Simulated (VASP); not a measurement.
Method: vdW-DF2, VASP's PBE PAW potentials (set 64) (plane waves; VASP 6.6.1).

VASP ran on this input.

**INCAR**
```
SYSTEM = Mg
PREC = Accurate; ENCUT = 520; LREAL = .FALSE.
LASPH = .TRUE.
EDIFF = 1E-7; NELM = 100; ALGO = Normal
ISMEAR = -5
GGA = ML; LUSE_VDW = .TRUE.; AGGAC = 0.0
ZAB_VDW = -1.8867
ISIF = 2
LWAVE = .FALSE.; LCHARG = .TRUE.; LORBIT = 11
NEDOS = 601
```

File POSCAR:
```
Mg
1
    1.6057259029    -2.7811993013     0.0000000000
    1.6057259029     2.7811993013     0.0000000000
   -0.0000000000     0.0000000000     5.1084326113
Mg
2
Direct
  0.3333330000   0.6666670000   0.2500000000
  0.6666670000   0.3333330000   0.7500000000
```

File KPOINTS:
```
Automatic mesh
0
Gamma
15 15 8
0 0 0
```

POTCAR, in this order: Mg (PBE.64 set). Program: vasp_std.

Output

**OSZICAR**
```
       N       E                     dE             d eps       ncg     rms          rms(c)
DAV:   1     0.404355092274E+01    0.40436E+01   -0.13995E+03  1620   0.487E+02
DAV:   2     0.701696902102E+00   -0.33419E+01   -0.32450E+01  2154   0.301E+01
DAV:   3     0.674887326921E+00   -0.26810E-01   -0.26693E-01  2322   0.353E+00
DAV:   4     0.674811514229E+00   -0.75813E-04   -0.76119E-04  2190   0.163E-01
DAV:   5     0.674811084691E+00   -0.42954E-06   -0.43141E-06  2334   0.964E-03    0.782E-01
DAV:   6     0.651134410604E+00   -0.23677E-01   -0.11365E-02  1920   0.961E-01    0.530E-01
DAV:   7     0.636648689809E+00   -0.14486E-01   -0.24506E-02  1854   0.156E+00    0.586E-02
DAV:   8     0.636700230167E+00    0.51540E-04   -0.12680E-04  2112   0.121E-01    0.192E-02
DAV:   9     0.636713785890E+00    0.13556E-04   -0.39100E-05  2100   0.759E-02    0.332E-03
DAV:  10     0.636708957574E+00   -0.48283E-05   -0.95285E-07  2178   0.114E-02    0.155E-03
DAV:  11     0.636710649563E+00    0.16920E-05   -0.38950E-07  2010   0.517E-03    0.203E-04
DAV:  12     0.636710586262E+00   -0.63301E-07   -0.19190E-09  1092   0.612E-04
   1 F= 0.63671059E+00 E0= 0.63671059E+00  d E =0.000000E+00
```

**OUTCAR**
```
------------------------ aborting loop because EDIFF is reached ----------------------------------------
  FORCE on cell =-STRESS in cart. coord.  units (eV):
  Direction    XX          YY          ZZ          XY          YZ          ZX
  --------------------------------------------------------------------------------------
  Total       -0.0657435     -0.0657435      0.0487484      0.0000000      0.0000000      0.0000000
  in kB       -2.3085661     -2.3085669      1.7117855      0.0000000      0.0000000      0.0000000
  external PRESSURE =      -0.9684491 kB  Pullay stress =       0.0000000 kB
  volume of cell :       45.63
      direct lattice vectors                 reciprocal lattice vectors
     1.605725903 -2.781199301  0.000000000     0.311385648 -0.179778558  0.000000000
     1.605725903  2.781199301  0.000000000     0.311385648  0.179778558  0.000000000
     0.000000000  0.000000000  5.108432611     0.000000000  0.000000000  0.195754760
 POSITION                                       TOTAL-FORCE (eV/Angst)
 -----------------------------------------------------------------------------------
      1.60573      0.92707      1.27711         0.000000     -0.000000      0.000000
      1.60573     -0.92707      3.83132         0.000000      0.000000      0.000000
 -----------------------------------------------------------------------------------
    total drift:                                0.000000     -0.000005      0.000001
  FREE ENERGIE OF THE ION-ELECTRON SYSTEM (eV)
  ---------------------------------------------------
  free  energy   TOTEN  =         0.6367105863 eV

  energy  without entropy=        0.6367105863  energy(sigma->0) =        0.63671059

 total charge

# of ion       s       p       d       tot
------------------------------------------
    1        0.220   0.132   0.012   0.364
    2        0.220   0.132   0.012   0.364
--------------------------------------------------
tot          0.440   0.264   0.024   0.727
```
(Selected blocks of OUTCAR.)

OUTCAR:
```
 val. band max:        2.7703740720   @ k =   0.3333   0.3333   0.5000

 cond. band min:       2.3315958502   @ k =   0.3333   0.3333   0.2500


 Fermi energy:         2.6301715321

 k-point     1 :       0.0000    0.0000    0.0000
  band No.  band energies     occupation
      1      -4.3568      2.00000
      2       1.0738      2.00000
      3       1.4881      2.30056
      4      13.3418      0.00000
      5      13.3428      0.00000
      6      13.3613      0.00000

 k-point     2 :       0.0667   -0.0000    0.0000
  band No.  band energies     occupation
      1      -4.2701      2.00000
      2       1.1526      2.00000
      3       1.5729      2.27050
      4      11.5822      0.00000
      5      12.3337      0.00000
      6      13.1888      0.00000

 k-point     3 :       0.1333   -0.0000    0.0000
  band No.  band energies     occupation
      1      -4.0105      2.00000
      2       1.3888      2.00000
      3       1.8252      2.07833
      4       9.5609      0.00000
      5      11.4609      0.00000
      6      12.2838      0.00000

 k-point     4 :       0.2000    0.0000    0.0000
  band No.  band energies     occupation
      1      -3.5794      2.00000
      2       1.7828      2.00000
      3       2.2381      1.33199
      4       7.6243      0.00000
      5      10.7350      0.00000
      6      11.3312      0.00000

 k-point     5 :       0.2667   -0.0000    0.0000
  band No.  band energies     occupation
      1      -2.9790      2.00000
      2       2.3348      1.96771
      3       2.7884      0.07704
      4       5.8358      0.00000
      5      10.1556      0.00000
      6      10.3252      0.00000

 k-point     6 :       0.3333   -0.0000    0.0000
  band No.  band energies     occupation
      1      -2.2126      2.00000
      2       3.0448      0.44425
      3       3.2724      0.00000
      4       4.4059      0.00000
      5       9.0156      0.00000
      6       9.1903      0.00000
...
```

For a metal the tetrahedron method with Blöchl corrections gives inexact stress and forces.

The compound is Mg in the hcp structure. It was relaxed first.
